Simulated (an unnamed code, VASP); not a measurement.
# MgH50C24S2O18F6 (Mg2+ triflate in dimethoxyethane and diethyl carbonate at 300 K) in two plane-wave programs, part 2 of 2

Wanted: the spread between two codes on one cell, functional and k mesh. Of the first pair: The structure shown is the start of the unnamed-code relaxation below; VASP solves that cell, so the two are compared at the walk's first step.

VASP 6.6.1 and the unnamed code.

So far. Step 3 (VASP: single point, PBE with D3(BJ), start cell, pair 1): The run ends at a pressure of 0.26 GPa, with forces up to 5.0 eV/Å.

### 4. Comparison

Known differences besides the potentials themselves: fixed occupations in the unnamed code, narrow Gaussian smearing in VASP; the data sets hold 318 valence electrons in the unnamed code (on its default PAW (the set named soft_2) files) and 310 in VASP; the cutoff is 420 eV in the unnamed code and 520 eV in VASP (PREC = Accurate, projectors in real space). Total energies have different zeros and are not compared.

Forces on 9 of the 101 atoms, those with the largest forces and the largest differences (eV/Å; atoms numbered as in POSCAR):

```tsv
atom	unnamed code x, y, z	VASP x, y, z
C1	1.626, -2.079, -4.212	1.618, -2.101, -4.220
C4	1.768, -1.518, 0.621	1.851, -1.531, 0.686
C12	1.124, 2.374, 0.036	1.271, 2.347, 0.021
C14	0.528, 2.252, 1.034	0.631, 2.345, 1.095
C15	-0.596, -2.867, -1.338	-0.675, -2.895, -1.228
C23	-0.399, -1.818, 1.507	-0.775, -1.593, 1.267
C24	-1.966, -1.980, 0.428	-1.714, -1.648, 0.606
O36	-0.342, 2.285, -1.479	-0.352, 2.131, -1.449
F97	1.024, 1.460, -0.559	1.375, 1.740, -0.381
```

The forces differ by 98 meV/Å r.m.s., which is 11.2 % of the r.m.s. force of 0.875 eV/Å (both taken over all components).

### 5. The unnamed code: relaxation, PBE with D3(BJ)

This run makes the geometry at which the two programs are then compared. The cell compared in this pair holds 1066.93 Å³, against 1182.72 Å³ for the pair before.

The structure compared here is the end of the unnamed-code relaxation.

This is the run of step 2 again, met here at its other cell.

### 6. VASP: single point, PBE with D3(BJ), relaxed cell, pair 2

The same cell, functional and mesh now go to VASP, with its own data sets.

Contents of INCAR:

```
SYSTEM = MgH50C24S2O18F6
PREC = Accurate
ENCUT = 600
EDIFF = 1E-06
NELM = 120
ISMEAR = 0
SIGMA = 0.01
LREAL = Auto
ALGO = Normal
GGA = PE
IVDW = 12
NBANDS = 232
LORBIT = 11
LWAVE = .FALSE.
LCHARG = .FALSE.
ISIF = 2
LASPH = .TRUE.
GGA_COMPAT = .FALSE.
EFERMI = MIDGAP
NCORE = 2
```

Contents of POSCAR:

```
MgH50C24S2O18F6
1.0
   10.3508500000     -0.0407730000      0.1352420000
   -0.0407730000     10.2102990000     -0.0042160000
    0.1352420000     -0.0042160000     10.0972460000
C O H S F Mg
24 18 50 2 6 1
Direct
    0.9652300000      0.7963500000      0.6751500000
    0.0481200000      0.9160100000      0.6980100000
    0.1950800000      0.9212400000      0.8765400000
    0.3285400000      0.9363500000      0.0625700000
    0.3153700000      0.9891500000      0.2012000000
    0.1451900000      0.2186400000      0.4541700000
    0.0010500000      0.2391300000      0.4620400000
    0.8523500000      0.3924700000      0.5453100000
    0.7142600000      0.5553700000      0.6346800000
    0.6779500000      0.5206600000      0.7766200000
    0.4323600000      0.3295000000      0.1539300000
    0.6329100000      0.4251900000      0.1988000000
    0.7034200000      0.5561000000      0.1963300000
    0.8814700000      0.6614300000      0.2915000000
    0.0529100000      0.2975800000      0.0893600000
    0.0326200000      0.4537700000      0.9182900000
    0.0712600000      0.5866700000      0.9751500000
    0.3007100000      0.5900400000      0.9406900000
    0.6896600000      0.9814500000      0.4808000000
    0.5228100000      0.1464200000      0.4866300000
    0.4736700000      0.2306000000      0.5992200000
    0.3329000000      0.2256600000      0.7888800000
    0.7414800000      0.9623800000      0.0199400000
    0.2962000000      0.6305600000      0.4919700000
    0.0743200000      0.9263300000      0.8394200000
    0.2911100000      0.9071400000      0.8024600000
    0.2000100000      0.9394500000      0.0060700000
    0.9780400000      0.3664600000      0.5215900000
    0.7626200000      0.3191300000      0.5212600000
    0.8444100000      0.5117500000      0.5998400000
[... 65 atom lines left out ...]
    0.6462600000      0.9439200000      0.1124900000
    0.8363800000      0.0328900000      0.0752100000
    0.3631400000      0.5193600000      0.4696500000
    0.2107600000      0.6443400000      0.3947500000
    0.2320300000      0.6197800000      0.6082800000
    0.4459000000      0.9503400000      0.6893100000
```

Contents of KPOINTS:

```
Automatic mesh
0
Gamma
1 1 1
0 0 0
```

The projector-augmented-wave data sets are C, O, H, S, F and Mg (PBE family, release 64).

Command:

```console
> mpirun -np 8 vasp_gam
```

Numbers of over 12 decimals in the logs are rounded to 6 here.

What it wrote:

```text
[... set-up lines as in an earlier step ...]
 entering main loop
       N       E                     dE             d eps       ncg     rms          rms(c)
DAV:   1     0.266493350009E+04    0.26649E+04   -0.18142E+05   472   0.141E+03
DAV:   2    -0.317828853148E+03   -0.29828E+04   -0.28196E+04   576   0.322E+02
DAV:   3    -0.601273836291E+03   -0.28344E+03   -0.28101E+03   568   0.103E+02
DAV:   4    -0.607309993711E+03   -0.60362E+01   -0.60065E+01   584   0.163E+01
[...]
DAV:  17    -0.558480715091E+03    0.46294E-05   -0.22848E-05   584   0.159E-02    0.634E-03
DAV:  18    -0.558480713698E+03    0.13928E-05   -0.80361E-06   560   0.813E-03    0.331E-03
DAV:  19    -0.558480712907E+03    0.79102E-06   -0.10992E-06   424   0.400E-03
   1 F= -.56368094E+03 E0= -.56368094E+03  d E =0.000000E+00
```

OUTCAR, selected parts (step 6):

```text
  FREE ENERGIE OF THE ION-ELECTRON SYSTEM (eV)
  ---------------------------------------------------
  free  energy   TOTEN  =      -563.6809423480 eV

  energy  without entropy=     -563.6809423480  energy(sigma->0) =     -563.68094235
```

The run ends at a pressure of 0.05 GPa, with forces up to 0.46 eV/Å.

### 7. Comparison

What differs besides the data sets and the points named for the pairs above, as far as they apply: the data sets hold 318 valence electrons in the unnamed code (on its default PAW (the set named soft_2) files) and 310 in VASP; the cutoff is 420 eV in the unnamed code and 600 eV in VASP (PREC = Accurate, projectors in real space). Total energies have different zeros and are not compared.

Both answers:

```tsv
quantity	unnamed code	VASP	difference
pressure (GPa)	0.02	0.05	-0.04
gap on the k mesh (eV)	4.517	4.494	+0.023
```

Forces on 7 of the 101 atoms, those with the largest forces and the largest differences (eV/Å; atoms numbered as in POSCAR):

```tsv
atom	unnamed code x, y, z	VASP x, y, z
C23	-0.005, -0.010, -0.004	-0.158, 0.173, -0.338
C24	-0.006, 0.005, 0.002	0.250, 0.316, -0.007
O29	-0.002, -0.008, 0.008	-0.346, -0.285, -0.087
F97	-0.001, 0.000, 0.000	0.292, 0.222, 0.165
F98	0.001, -0.003, -0.002	0.211, -0.333, -0.065
F99	0.002, -0.001, 0.005	-0.263, 0.050, -0.294
F100	0.003, 0.000, -0.001	-0.199, -0.028, 0.371
```

The forces differ by 91 meV/Å r.m.s., where the r.m.s. force is 0.005 eV/Å in the unnamed code and 0.092 eV/Å in VASP: the atoms lie near their places of rest in the unnamed code, so a percentage would say little (all taken over all components). A gap on the mesh is an upper bound, since the band edges may lie between its points.

### 8. Outcome

```json
{
  "r.m.s. force difference (single point, PBE with D3(BJ), start cell, pair 1)": "11 % of the r.m.s. force",
  "r.m.s. force difference (single point, PBE with D3(BJ), relaxed cell, pair 2)": "91 meV/Å"
}
```

**Reading.** The r.m.s. force difference is 91 meV/Å (single point, PBE with D3(BJ), relaxed cell, pair 2), beyond the 12 meV/Å picked in this series as the mark of a large difference. The data sets hold unlike numbers of valence electrons (318 in the unnamed code and 310 in VASP), so part of the differences may come from the potentials. What causes the difference of the single point, PBE with D3(BJ), start cell, pair 1 pair stays open here. What causes the difference of the single point, PBE with D3(BJ), relaxed cell, pair 2 pair stays open here. How closely two codes agree says nothing of how well the functional describes the real material.

[Lines on the potential files, build, host, timing and source positions are cut from VASP's logs without a mark.]

[Logs are printed without paths, hosts, clocks, repeated set-up lines and the standing remarks that a program may print on its own settings, such as how far it seeks lower states.]

[Hosts, paths, dates, database ids (printed as entryN), source tags and the programs' standing remarks are cut or masked in the printed files.]

[VASP runs that did not converge can be left out without a line of their own.]
